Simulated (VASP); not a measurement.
Calculation: LDA (Ceperley-Alder, Perdew-Zunger), VASP's LDA PAW potentials (set 64) (plane waves; VASP 6.6.1).

Input for VASP

**INCAR**
```
# general
SYSTEM              = Si
PREC                = Accurate
ENCUT               = 500   # plane-wave cut-off (eV)
LREAL               = .False.   # projection in real space or not
LASPH               = .True.   # aspherical one-centre terms

# electronic loop
EDIFF               = 1E-6   # SCF stop (eV)
NELM                = 100   # most electronic steps
ALGO                = Normal   # blocked Davidson

# smearing
ISMEAR              = 0   # Gaussian
SIGMA               = 0.05   # width (eV)

# ions
IBRION              = 2
NSW                 = 30   # most ionic steps
ISIF                = 3   # ions, shape and volume
EDIFFG              = -0.01   # ionic stop

# output
LWAVE               = .False.
LCHARG              = .False.

# other
LATTICE_CONSTRAINTS = .FALSE. .FALSE. .TRUE.
```

**KPOINTS**
```
Automatic
0
gamma
4 6 6
0 0 0
```

POSCAR:
```
Si
1.0
  5.5380835523   0.0000000000   0.0000000000
  0.0000000000   3.9433652280   0.0000000000
  0.0000000000   0.0000000000   3.7758804337
Si
4
Cart
  5.5238596443   3.9433652280   0.0000000000
  1.3987447961   0.0000000000   1.8879402168
  2.7548178681   1.9716826140   1.8879402168
  4.1677865722   1.9716826140   3.7758804337
```

POTCAR, in this order: Si (LDA.64 set). Program: vasp_std.

Output

OSZICAR:
```
       N       E                     dE             d eps       ncg     rms          rms(c)
DAV:   1     0.283269894835E+02    0.28327E+02   -0.58442E+03  1152   0.102E+03
DAV:   2    -0.218566559582E+02   -0.50184E+02   -0.46066E+02  1612   0.141E+02
DAV:   3    -0.241896882555E+02   -0.23330E+01   -0.23022E+01  1472   0.293E+01
DAV:   4    -0.242300527428E+02   -0.40364E-01   -0.40288E-01  1392   0.486E+00
DAV:   5    -0.242312016347E+02   -0.11489E-02   -0.11484E-02  1500   0.696E-01    0.682E+00
DAV:   6    -0.238913531342E+02    0.33985E+00   -0.17449E-01  1300   0.228E+00    0.409E+00
DAV:   7    -0.237348032782E+02    0.15655E+00   -0.33739E-01  1316   0.317E+00    0.287E-01
DAV:   8    -0.237350614281E+02   -0.25815E-03   -0.21514E-02  1312   0.101E+00    0.124E-01
DAV:   9    -0.237350276948E+02    0.33733E-04   -0.87453E-04  1420   0.198E-01    0.851E-02
DAV:  10    -0.237350437094E+02   -0.16015E-04   -0.92570E-05  1368   0.635E-02    0.169E-02
DAV:  11    -0.237350450194E+02   -0.13100E-05   -0.53275E-06  1404   0.168E-02    0.990E-03
DAV:  12    -0.237350450613E+02   -0.41972E-07   -0.25691E-07   812   0.385E-03
   1 F= -.23735045E+02 E0= -.23735040E+02  d E =-.237350E+02
```

**OUTCAR**
```
------------------------ aborting loop because EDIFF is reached ----------------------------------------
  FORCE on cell =-STRESS in cart. coord.  units (eV):
  Direction    XX          YY          ZZ          XY          YZ          ZX
  --------------------------------------------------------------------------------------
  Total       -2.6336574     -3.3456042     -0.0363979      0.0000000      0.0000000      0.0000000
  in kB      -51.1711435    -65.0040488     -0.7071989      0.0000000      0.0000000      0.0000000
  external PRESSURE =     -38.9607970 kB  Pullay stress =       0.0000000 kB
  volume of cell :       82.46
      direct lattice vectors                 reciprocal lattice vectors
     5.538083552  0.000000000  0.000000000     0.180567879  0.000000000  0.000000000
     0.000000000  3.943365228  0.000000000     0.000000000  0.253590510  0.000000000
     0.000000000  0.000000000  3.775880434     0.000000000  0.000000000  0.264838895
 POSITION                                       TOTAL-FORCE (eV/Angst)
 -----------------------------------------------------------------------------------
      5.52386      0.00000      0.00000         0.009666      0.000000     -0.000000
      1.39874      0.00000      1.88794        -0.009666     -0.000000      0.000000
      2.75482      1.97168      1.88794         0.009666     -0.000000     -0.000000
      4.16779      1.97168      0.00000        -0.009666     -0.000000      0.000000
 -----------------------------------------------------------------------------------
    total drift:                                0.000000      0.000000      0.000000
  FREE ENERGIE OF THE ION-ELECTRON SYSTEM (eV)
  ---------------------------------------------------
  free  energy   TOTEN  =       -23.7350450613 eV

  energy  without entropy=      -23.7350340724  energy(sigma->0) =      -23.73503957

 reached required accuracy - stopping structural energy minimisation
```
(Selected blocks of OUTCAR.)

The compound is Si in the diamond structure. This cell stands for a (110) film, as a strained bulk crystal without surfaces or vacuum. Its first two axes are held at a nominal in-plane strain of +3 % and +3 %, and the third is free to relax. The strains are counted from a reference cell that is not exactly cubic, so the ratio of the two held axes is slightly below the √2 of ideal diamond-structure Si.
